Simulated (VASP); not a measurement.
Here is the system:

```yaml
crystal:
  lattice:
    - [-2.11200, 2.11200, 6.76950]
    - [2.11200, -2.11200, 6.76950]
    - [2.11200, 2.11200, -6.76950]
  atoms:
    - { symbol: Ca, position: [0.25000, 0.75000, 0.50000] }
    - { symbol: Eu, position: [0.00000, 0.00000, 0.00000] }
    - { symbol: Si, position: [0.66566, 0.16566, 0.50000] }
    - { symbol: Si, position: [0.83434, 0.33434, 0.50000] }
    - { symbol: Si, position: [0.58467, 0.58467, 0.00000] }
    - { symbol: Si, position: [0.41533, 0.41533, 0.00000] }
```

Calculation: PBEsol GGA, VASP's PBE PAW potentials (set 64) (plane waves; VASP). Settings: 400 eV cut-off, 11×11×11 Γ-centred mesh, tetrahedra with Blöchl corrections, potentials Ca_sv Eu_2 Si.

The 4f electrons are frozen in the core of the lanthanide potential, so the 4f levels and their magnetism are missing. The run gives a metal.

Problem. The job: CaEuSi4 (space group I-4m2), 6 atoms, PBEsol, static run, 400 eV, 11×11×11 Γ-centred mesh. Roughly how much core time does it take on a busy server core?

Solution. About 7 core-minutes (one run on a shared machine, a rough figure). It had 126 irreducible k-points, 21 bands, up to 2218 plane waves and 14 electronic steps.

The structure comes from a computed database's CaEuSi4 entry (I-4m2); how it stands against other phases isn't given here. It was relaxed first.
